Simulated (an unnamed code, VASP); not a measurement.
# Cross-check of HfW2 (HfW2 in the C11b ordering) between VASP and the unnamed code, part 2 of 2

One calculation is typed for both programs; each brings its own data sets. How far apart do they land? The cell is generated by rule, not measured, and may not be a known phase. The cell is taken from a series of runs on this material, whose earlier steps may have relaxed, scaled, displaced or heated it; both programs get it as it stands.

VASP 6.6.1 and the unnamed code.

So far: The starting structure; VASP: zone-centre phonons, PBEsol.

The structure was built from a prototype and need not be the compound's stable phase.

**3. The unnamed code: zone-centre phonons, PBEsol**

Level of this step: the unnamed code beside VASP: Kohn-Sham DFT, plane waves, PBEsol (unnamed code).

The unnamed code runs on its default PAW (the set named soft_2) files.

The same cell, functional, mesh and smearing now go to the unnamed code, which takes its cutoff from its data sets.

Contents of input.yaml:

```yaml
crystal:
  lattice:
    - [3.2076266028, 0.0, 0.0]
    - [0.0, 3.2076266028, 0.0]
    - [1.6038133014, 1.6038133014, 4.9903484602]
  atoms:
    - { symbol: Hf, position: [0.0, 0.0, 0.0] }
    - { symbol: W, position: [0.6782955835, 0.6782955835, 0.643408833] }
    - { symbol: W, position: [0.3217044165, 0.3217044165, 0.356591167] }
kpoints:
  mp_grid: { grid: [6, 6, 6] }
hamiltonian:
  xc: pbesol
scf:
  occupations: { method: methfessel_paxton, width: 0.2 }
output:
  eigenvalues: true
phonons:
  method: dfpt
  qmesh: [2, 2, 2]
  temperatures: { t_max: 1000, t_step: 50 }
  qpath:
    path:
      - [[0.0, 0.0, 0.0], [0.5, 0.5, 0.5], [0.5, 0.5, 0.75], [0.5, 0.0, 0.5], [0.0, 0.0, 0.0], [0.0, 0.0, 0.5], [0.44835647, 0.0, 0.72417824]]
      - [[0.55164353, 0.0, 0.27582176], [0.0, 0.0, 0.0]]
      - [[0.5, 0.5, 0.5], [0.55164353, 0.44835647, 0.5]]
      - [[0.44835647, 0.44835647, 0.94835647], [0.0, 0.0, 0.5]]
    npoints: 10
```

The run is started by

```bash
$ dft run input.yaml --threads 4 --pin off --max-ram 8192MiB --backend cpu --events-out ev --progress --plain --runs-dir out
```

Numbers of over 12 decimals in the logs are rounded to 6 here.

Output:

```text
Warning: phonons: the dynamical matrix that this run interpolates holds no multipole term above the dipole-dipole one, and a site of this crystal is no centre of inversion, so its interpolated transverse optical and acoustic branches and sound speeds can stay off near Gamma, and the density of states and the thermodynamics with them. What a run solves at a wave vector of phonons.qpoints, Gamma apart, where the deck admits one, is free of this, and under fd what a larger phonons.supercell samples
Engine: dft, aarch64-unknown-linux-gnu
Pseudopotentials: kind: paw
Pseudopotential: Hf, paw, valence charge 26, recommended cutoff 420 eV (normal), Hf.paw
Pseudopotential: W, paw, valence charge 14, recommended cutoff 420 eV (normal), W.paw
Functional definition: PBEsol
  exchange = pbesol_x
  correlation = pbesol_c
Crystal: 3 atoms, lattice volume = 51.345 Å³
Basis set: ecut = 420 eV, 1005 PW (Γ), exchange–correlation on 80×80×80 points (8 copies of the dense FFT grid, shifted against one another)
Bands: 33, of which v1, the nominal top of the filled ones, is band 27 counted from 1 (26 counted from 0)
Symmetry: 16 space group operations
k-points: 30 of 216
Non-local potential: Hf, projectors of the file, l = 0: 3, l = 1: 2, l = 2: 2, l = 3: 3
Non-local potential: W, projectors of the file, l = 0: 3, l = 1: 2, l = 2: 2, l = 3: 1
PAW form: soft (Blöchl's): semilocal exchange-correlation on the pseudo side does not see the compensation charge
PAW frozen core: Hf, regenerated for the run's functional, and the local potential with it (the file was generated under x = pbe(κ = 0.804, μ = 0.219515), c = pbe(β = 0.066725))
PAW frozen core: W, regenerated for the run's functional, and the local potential with it (the file was generated under x = pbe(κ = 0.804, μ = 0.219515), c = pbe(β = 0.066725))
PAW one-centre angular grid: Hf, 590 points (default); XC on 64 Gauss nodes
PAW one-centre angular grid: W, 590 points (default); XC on 64 Gauss nodes
Initial density: superposition of atomic densities (neutral atoms: chi_scale 0, normalization atom), corrected by the library's trained network
Initial wavefunctions: pseudopotential atomic-orbital guess
Functional: x = pbesol(κ = 0.804, μ = 0.123457), c = pbesol(β = 0.046)
SCF iter   1: F=—  HF=-36111.179850 eV  |F-HF|=—  |Δ(HF+E_count)|=         —  Δρ=1.27e-2  dr2=3.30e-1  ethr=1.77e-3  ⟨swp⟩=5.0  Hψ=3595  notcnv=0
preconditioner: auto → Kerker (q_TF=auto, 2.751 Å⁻¹)  [metal: Δε(μ)=0.018 eV  Ē_g=12.957 eV  σ=0.200 eV  W_gap=0.08  n_scr=20 (ndim 8)  ℏωp=31.1 eV  f_vac=0.000  D(μ)=2.82/eV (n_scr^D=32)]
SCF iter   2: F=—  HF=-36111.147550 eV  |F-HF|=—  |Δ(HF+E_count)|=   3.23e-2  S|Δr|=    0.00e0  Δρ=7.46e-3  dr2=1.17e-1  ethr=6.11e-4  ⟨swp⟩=1.0  Hψ=1230  notcnv=0
SCF iter   3: F=—  HF=-36111.130294 eV  |F-HF|=—  |Δ(HF+E_count)|=   1.73e-2  S|Δr|=    0.00e0  Δρ=1.49e-3  dr2=1.06e-3  ethr=2.16e-4  ⟨swp⟩=2.0  Hψ=1173  notcnv=0
SCF iter   4: F=—  HF=-36111.128815 eV  |F-HF|=—  |Δ(HF+E_count)|=   1.48e-3  S|Δr|=    0.00e0  Δρ=1.03e-3  dr2=7.38e-4  ethr=1.97e-6  ⟨swp⟩=2.5  Hψ=1757  notcnv=0
SCF iter   5: F=—  HF=-36111.128623 eV  |F-HF|=—  |Δ(HF+E_count)|=   1.92e-4  S|Δr|=    0.00e0  Δρ=2.62e-4  dr2=9.51e-5  ethr=1.37e-6  ⟨swp⟩=2.0  Hψ=1403  notcnv=0
SCF iter   6: F=—  HF=-36111.128600 eV  |F-HF|=—  |Δ(HF+E_count)|=   2.31e-5  S|Δr|=    0.00e0  Δρ=5.37e-5  dr2=1.82e-6  ethr=1.76e-7  ⟨swp⟩=2.0  Hψ=1184  notcnv=0
SCF iter   7: F=—  HF=-36111.128612 eV  |F-HF|=—  |Δ(HF+E_count)|=   1.17e-5  S|Δr|=    0.00e0  Δρ=1.13e-5  dr2=5.28e-8  ethr=3.37e-9  ⟨swp⟩=2.0  Hψ=1731  notcnv=0
SCF iter   8: F=—  HF=-36111.128612 eV  |F-HF|=—  |Δ(HF+E_count)|=   1.27e-7  S|Δr|=    0.00e0  Δρ=2.71e-6  dr2=1.77e-9  ethr=9.78e-11  ⟨swp⟩=2.9  Hψ=1568  notcnv=0
SCF iter   9: F=—  HF=-36111.128612 eV  |F-HF|=—  |Δ(HF+E_count)|=   3.30e-9  S|Δr|=    0.00e0  Δρ=7.10e-7  dr2=1.99e-10  ethr=3.28e-12  ⟨swp⟩=2.0  Hψ=1714  notcnv=0
SCF iter  10: F=-36111.128612 eV  HF=-36111.128612 eV  |F-HF|=1.46e-11  |Δ(HF+E_count)|=  8.73e-11  S|Δr|=    0.00e0  Δρ=1.29e-7  dr2=5.95e-12  ethr=1.00e-12  ⟨swp⟩=8.7  Hψ=5741  notcnv=0
SCF 1 converged in 10 iterations: F = -36111.128612 eV  dr2 = 5.95e-12
  greatest PAW one-centre occupation: 1.000 electrons in one spin orbital (limit 2), on the W atom at site 2 (counted from 0), in its partial waves of l = 0
Initial density: read from a saved state, or passed on in memory by an earlier SCF of this step, an earlier step, the calling program or the single point that the run made first
iter 1 solved again at ethr=2.35e-8 eV; its pass at ethr=3.10e-3 eV (dr2=1.27e-5 eV) is discarded
SCF iter   1: F=—  HF=-36111.128616 eV  |F-HF|=—  |Δ(HF+E_count)|=         —  Δρ=3.07e-7  dr2=5.10e-11  ethr=2.35e-8  ⟨swp⟩=3.8  Hψ=6372  notcnv=0
eigensolver tolerance schedule: the retry pair's looser diagonalisation over-reported the residual by 248900.80 of it (diagonalisation noise at an unbounded share of the residual, at the tolerance the schedule requests for it); recorded, not acted on — ethr = c·dr2/N_el stays at c = 1.0e-1
preconditioner: auto → Kerker (q_TF=auto, 2.751 Å⁻¹)  [metal: Δε(μ)=0.054 eV  Ē_g=13.041 eV  σ=0.200 eV  W_gap=0.22  n_scr=20 (ndim 8)  ℏωp=31.1 eV  f_vac=0.000  D(μ)=3.56/eV (n_scr^D=32)]
SCF iter   2: F=—  HF=-36111.128612 eV  |F-HF|=—  |Δ(HF+E_count)|=   4.24e-6  S|Δr|=    0.00e0  Δρ=1.52e-7  dr2=9.98e-12  ethr=1.00e-12  ⟨swp⟩=4.2  Hψ=5201  notcnv=0
SCF iter   3: F=-36111.128612 eV  HF=-36111.128612 eV  |F-HF|=7.28e-12  |Δ(HF+E_count)|=  7.28e-12  S|Δr|=    0.00e0  Δρ=1.09e-7  dr2=6.15e-12  ethr=1.00e-12  ⟨swp⟩=2.1  Hψ=2308  notcnv=0
SCF 2 converged in 3 iterations: F = -36111.128612 eV  dr2 = 6.15e-12
phonons: the bands overlap, so this run is a metal and interpolates without the dipole-dipole term. If the crystal is really an insulator or semiconductor, its LO-TO splitting is missing
NSCF: frozen V_eff on 30 k-points
NSCF: frozen V_eff on 46 k-points
DFPT response loops at q = (0, 0, 0) (fractional): preconditioner auto → Kerker (q_TF=auto, 2.751 Å⁻¹) (partly filled bands, converged f_vac=0.000); β = 1.00, the filter's whole step (`scf.mixing.beta` (0.50) is not read by the response loops under this deck's `scf.mixing.preconditioner`; to damp them name `kerker` or `kerker_dos`, under which they read `scf.mixing.beta`, and type it under 1.00, their step now; both keys bind the ground state too); Broyden in place of MSR1
NSCF: frozen V_eff on 92 k-points
DFPT response loops at q = (0, 0, -0.5) (fractional): mixed as the last ones told, above
NSCF: frozen V_eff on 136 k-points
DFPT response loops at q = (0, -0.5, 0) (fractional): mixed as the last ones told, above
NSCF: frozen V_eff on 136 k-points
DFPT response loops at q = (-0.5, -0.5, 0) (fractional): mixed as the last ones told, above
SCF converged after 10 iterations
Stability not checked: this state was not tested for a lower state beside it, because cold or Methfessel-Paxton smearing, or corrected tetrahedra, fill the levels in a way that the test cannot read (fill_not_monotonic; see scf.lower_state_search)
Free energy (F): -36111.128612 eV
Harris-Foulkes:  -36111.128612 eV  (|F-HF|=1.46e-11)
Internal energy: -36111.119574 eV  (E = F + TS)
E sigma→0 (E₀):  -36111.126352 eV
Entropy (-TS):   -0.009038 eV (-3.013 meV/atom)
Fermi energy:    21.858961 eV
--- Per-component energies (eV) ---
  E_band       = -49.581312
  E_kinetic    = 1329.125042
  E_local      = -6348.995212  (includes V_loc(G=0)·N_el)
  E_nonlocal   = -1229.359241
  E_hartree    = 2891.541269
  E_xc         = -829.363546
  E_vxc        = -744.890724  (∫ρ·V_xc dr)
  E_paw        = -23681.241069  (= ΣΔE_a)
  E_vpaw       = 1161.456380  (= ΣTr[D̂ρ^β])
  E_aug_tail   = -0.000118  (compensation charges beyond the density's cutoff)
  E_ewald      = -8244.521374
  E_core_change = 1.694676  (= ΣΔE_core)
  E_smearing   = -0.009038  (= −TS)
  E_closure    = 0.000000  (closes the sum)
  Σ components = -36111.128612   (vs F -36111.128612, Δ=0.00e0)
--- Band table (eV; the first three rows and the last of 30) ---
  k-point 0: bands = [... 23 lower, 19.7950, 21.7932, 21.7932, 21.8050, 23.7147, 23.7147, 25.0702, 25.2796, ... 2 higher]
  k-point 1: bands = [... 23 lower, 20.2461, 21.7830, 21.7830, 21.8698, 23.2313, 23.2313, 24.8500, 25.0267, ... 2 higher]
  k-point 2: bands = [... 23 lower, 21.2540, 21.7753, 21.7753, 22.0170, 22.6666, 22.6666, 23.7959, 25.0872, ... 2 higher]
  k-point 29: bands = [... 23 lower, 20.0440, 20.0560, 20.6097, 22.4126, 23.2876, 24.9367, 25.3022, 25.6320, ... 2 higher]
--- Phonons (Γ-DFPT): 4 representative perturbations + reference (Σ response iterations 13) ---
  ASR residual: 3.962e-5 → 0.000e0 eV/Å²; symmetrization residual: 2.372e-5 eV/Å²
  ASR residual per site (eV/Å²): 3.96e-5 2.33e-5 2.33e-5
  Γ frequencies (cm⁻¹): 0.00 0.00 0.00 143.57 143.57 144.79 144.79 156.52 196.22
--- Phonons (arbitrary-q DFPT): 4 irreducible q on the 2×2×2 mesh ---
  q = [0.0000, 0.0000, 0.0000] (star 1, of the zone-centre solve; hermiticity 3.02e-6, symmetrization 1.77e-13): -0.00 0.00 0.00 143.57 143.57 144.79 144.79 156.52 196.22
  q = [0.0000, 0.0000, -0.5000] (star 1, 4 solved perturbations in 152 linear systems a pass and spin channel, the states on 46 of 216 k-point pairs; hermiticity 3.99e-6, symmetrization 5.05e-13): 32.47 32.47 73.64 73.64 107.40 151.02 177.78 177.78 180.72
  q = [0.0000, -0.5000, 0.0000] (star 4, 6 solved perturbations on 68 of 216 k-point pairs; hermiticity 4.04e-6, symmetrization 7.19e-14): 108.28 118.34 123.50 130.47 131.06 147.35 174.94 179.23 183.03
  q = [-0.5000, -0.5000, 0.0000] (star 2, 4 solved perturbations in 228 linear systems a pass and spin channel, the states on 68 of 216 k-point pairs; hermiticity 2.49e-6, symmetrization 5.98e-12): 120.75 129.60 133.89 147.51 149.47 163.74 163.99 170.62 171.08
  sum rule: each row above includes the acoustic sum rule's correction from the zone centre's row sums; it moved no ω² by more than (0.25 cm⁻¹)²
  mesh force constants: q→R imaginary residual 1.33e-17; ASR residual 3.962e-5 → 0.000e0 eV/Å²; symmetrization residual 1.599e-14 eV/Å²
  interpolated dispersion: 94 rows × 9 modes
  density of states and harmonic sums: on the 20×20×14 q-mesh, interpolated from the force constants of a 2×2×2 supercell (no non-analytic term)
  largest difference from the sums on the solved wave vectors: F 6.85e-2 eV, S 1.01e-4 and C_V 3.21e-5 eV/K
  zero-point energy: 0.077655 eV/cell   skipped modes (ω ≤ 0): 7, of them read as no rigid motion or as one in doubt: 4 (1.429e-3 modes/cell left out, lowest -2.10 cm⁻¹)   left out of the sums: 2.18e-4 of the cell's modes: C_V's classical limit lies that fraction below 3 k_B per atom; for a crystal, a wire or a layer, F and S can be off by more, and a phonons.interpolated_qmesh denser along its periods is the remedy for the sampling
```

Wall time 59 s (4 threads of Arm Neoverse V1, shared host); peak memory 0.77 GiB.

In the SCF lines HF is the Harris–Foulkes energy and dr2 the Hartree energy of the density residual, in eV; the loop may stop once dr2 is under the threshold and the program's other checks hold. Hψ counts applications of the Hamiltonian.

**4. Comparison**

Known differences besides the potentials themselves: VASP's run holds the zone centre alone; the data sets hold 54 valence electrons in the unnamed code (on its default PAW (the set named soft_2) files) and 22 in VASP; the cutoff is 420 eV in the unnamed code and 600 eV in VASP; the unnamed code makes its cores anew for this functional, VASP keeps those of its PBE data sets. Total energies have different zeros and are not compared.

The two programs side by side:

```csv
quantity,unnamed code,VASP,difference
optical mode 1 to 2 (cm⁻¹),143.6,140.9,+1.89 %
optical mode 3 to 4 (cm⁻¹),144.8,143.0,+1.26 %
optical mode 5 (cm⁻¹),156.5,156.9,-0.25 %
optical mode 6 (cm⁻¹),196.2,194.2,+1.06 %
```

Modes are paired by rising frequency, not by their patterns, so a pair may set unlike modes beside each other; they are those without the splitting of longitudinal modes.

**5. Summary of results**

| Item | Value |
| --- | --- |
| r.m.s. difference of the optical zone-centre modes, each program's sorted by frequency (zone-centre phonons, PBEsol) | 2.0 cm⁻¹ |
| difference in optical mode 1 to 2 (zone-centre phonons, PBEsol) | +1.9 % |

In words: The r.m.s. difference of the optical zone-centre modes, each program's sorted by frequency is 2.0 cm⁻¹ (zone-centre phonons, PBEsol). The data sets hold unlike numbers of valence electrons (54 in the unnamed code and 22 in VASP), so part of the differences may come from the potentials. Among the rows given in per cent, the largest difference of the zone-centre phonons, PBEsol pair is in optical mode 1 to 2, +1.9 %. How closely two codes agree says nothing of how well the functional describes the real material.

[Lines on the potential files, build, host, timing and source positions are cut from VASP's logs without a mark.]

[Logs are printed without paths, hosts, clocks, repeated set-up lines and the standing remarks that a program may print on its own settings, such as how far it seeks lower states.]

[Hosts, paths, dates, database ids (printed as entryN), source tags and the programs' standing remarks are cut or masked in the printed files.]

[VASP runs that did not converge can be left out without a line of their own.]
